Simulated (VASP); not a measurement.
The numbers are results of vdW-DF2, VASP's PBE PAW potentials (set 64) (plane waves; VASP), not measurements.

The input files of a VASP run:

### INCAR
```
# general
SYSTEM   = Sb
PREC     = Accurate
ENCUT    = 520
LREAL    = .FALSE.
LASPH    = .TRUE.
ICHARG   = 11

# electronic loop
EDIFF    = 1E-7
NELM     = 100
ALGO     = Normal
LMAXMIX  = 4

# smearing
ISMEAR   = 0
SIGMA    = 0.05

# functional
GGA      = ML
LUSE_VDW = .TRUE.
AGGAC    = 0.0
ZAB_VDW  = -1.8867

# output
LWAVE    = .FALSE.
LCHARG   = .FALSE.
LORBIT   = 11
```

**POSCAR**
```
Sb
1
    4.5463898339    -2.2371265878     0.1451410863
    4.5463898339     2.2371265878     0.1451410863
    3.3281450860     0.0000000000     3.8234682370
Sb
2
Direct
  0.2261344861   0.2261344861   0.2261344861
  0.7738655139   0.7738655139   0.7738655139
```

**KPOINTS**
```
k-points along high-symmetry lines
12
Line-mode
Reciprocal
  0.000000   0.000000   0.000000 ! GAMMA
 -0.500000  -0.500000  -0.500000 ! T

 -0.500000  -0.500000  -0.500000 ! T
 -0.239794  -0.760206  -0.500000 ! H_2

  0.239793  -0.500000  -0.239793 ! H_0
 -0.000000  -0.500000  -0.000000 ! L

 -0.000000  -0.500000  -0.000000 ! L
  0.000000   0.000000   0.000000 ! GAMMA

  0.000000   0.000000   0.000000 ! GAMMA
  0.369897  -0.369897   0.000000 ! S_0

 -0.000000  -0.630103  -0.369897 ! S_2
  0.000000  -0.500000  -0.500000 ! F

  0.000000  -0.500000  -0.500000 ! F
  0.000000   0.000000   0.000000 ! GAMMA
```

POTCAR, in this order: Sb (PBE.64 set). Program: vasp_std. Read from the step before: CHGCAR.

What VASP printed:

File OUTCAR:
```
 ion  position               nearest neighbor table
   1  0.226  0.226  0.226-   2 3.02   2 3.02   2 3.02
   2  0.774  0.774  0.774-   1 3.02   1 3.02   1 3.02
  LATTYP: Found a trigonal (rhomboedric) cell.
 ALAT       =     5.0690691282
 COS(alpha) =     0.6104575300
 Subroutine PRICEL returns:
 Original cell was already a primitive cell.
 Subroutine GETGRP returns: Found 12 space group operations
The static configuration has the point symmetry D_3d.
The dynamic configuration has the point symmetry D_3d.
 Subroutine INISYM returns: Found 12 space group operations
   k-points           NKPTS =     84   k-points in BZ     NKDIM =     84   number of bands    NBANDS=      9
   number of dos      NEDOS =    301   number of ions     NIONS =      2
   total plane-waves  NPLWV =  64000
   dimension x,y,z NGX =    40 NGY =   40 NGZ =   40
   dimension x,y,z NGXF=    80 NGYF=   80 NGZF=   80
   ions per type =               2
   PREC   = accura    normal or accurate (medium, high low for compatibility)
   ISTART =      0    job   : 0-new  1-cont  2-samecut
   ICHARG =     11    charge: 1-file 2-atom 10-const
   ISPIN  =      1    spin polarized calculation?
   LNONCOLLINEAR =      F non collinear calculations
   LSORBIT =      F    spin-orbit coupling
   INIWAV =      1    electr: 0-lowe 1-rand  2-diag
...
```

File OSZICAR:
```
       N       E                     dE             d eps       ncg     rms          rms(c)
DAV:   1     0.453707921547E+02    0.45371E+02   -0.35976E+03  1512   0.848E+02
DAV:   2    -0.656085422923E+00   -0.46027E+02   -0.44931E+02  2348   0.119E+02
DAV:   3    -0.231796979157E+01   -0.16619E+01   -0.16584E+01  1817   0.284E+01
DAV:   4    -0.233203204189E+01   -0.14062E-01   -0.14056E-01  1786   0.325E+00
DAV:   5    -0.233221367180E+01   -0.18163E-03   -0.18163E-03  1771   0.365E-01
DAV:   6    -0.233221759124E+01   -0.39194E-05   -0.39198E-05  1838   0.463E-02
DAV:   7    -0.233221770759E+01   -0.11634E-06   -0.11593E-06  1820   0.627E-03
DAV:   8    -0.233221771218E+01   -0.45883E-08   -0.51929E-08  1437   0.103E-03
   1 F= -.23322177E+01 E0= -.23317324E+01  d E =-.970706E-03
```

### OUTCAR
```
 val. band max:        4.8381043819   @ k =   0.0000  -0.5000   0.0000

 cond. band min:       4.8700162307   @ k =   0.0000  -0.4545   0.0000



 k-point     1 :       0.0000    0.0000    0.0000
  band No.  band energies     occupation
      1      -6.5798      2.00000
      2      -1.1005      2.00000
      3       3.0494      2.00000
      4       3.5681      2.00000
      5       3.5681      2.00000
      6       6.2607      0.00000
      7       6.9930      0.00000
      8       6.9931      0.00000
      9      10.8572      0.00000

 k-point     2 :      -0.0455   -0.0455   -0.0455
  band No.  band energies     occupation
      1      -6.5698      2.00000
      2      -1.1473      2.00000
      3       3.0895      2.00000
      4       3.5717      2.00000
      5       3.5717      2.00000
      6       6.2572      0.00000
      7       6.9642      0.00000
      8       6.9642      0.00000
      9      10.8427      0.00000

 k-point     3 :      -0.0909   -0.0909   -0.0909
  band No.  band energies     occupation
      1      -6.5402      2.00000
      2      -1.2799      2.00000
      3       3.2013      2.00000
      4       3.5824      2.00000
      5       3.5824      2.00000
      6       6.2469      0.00000
      7       6.8819      0.00000
      8       6.8819      0.00000
      9      10.6191      0.00000

 k-point     4 :      -0.1364   -0.1364   -0.1364
  band No.  band energies     occupation
      1      -6.4920      2.00000
      2      -1.4785      2.00000
      3       3.3636      2.00000
      4       3.6001      2.00000
      5       3.6001      2.00000
      6       6.2298      0.00000
      7       6.7571      0.00000
      8       6.7571      0.00000
      9      10.4611      0.00000

 k-point     5 :      -0.1818   -0.1818   -0.1818
  band No.  band energies     occupation
      1      -6.4269      2.00000
      2      -1.7193      2.00000
      3       3.5513      2.00000
      4       3.6243      2.00000
...
```

The density is held fixed in this step, so its total energy and stress have no physical meaning. The bands along this path have no gap: the "val. band max" and "cond. band min" in the log are only the highest filled and lowest empty levels at the sampled k-points of a metal. Unless said otherwise, spin-orbit coupling is left out, though it shifts the bands of the heavy elements here.

The compound is Sb in the a7 structure. It was relaxed first, which changed the volume by +25 %.
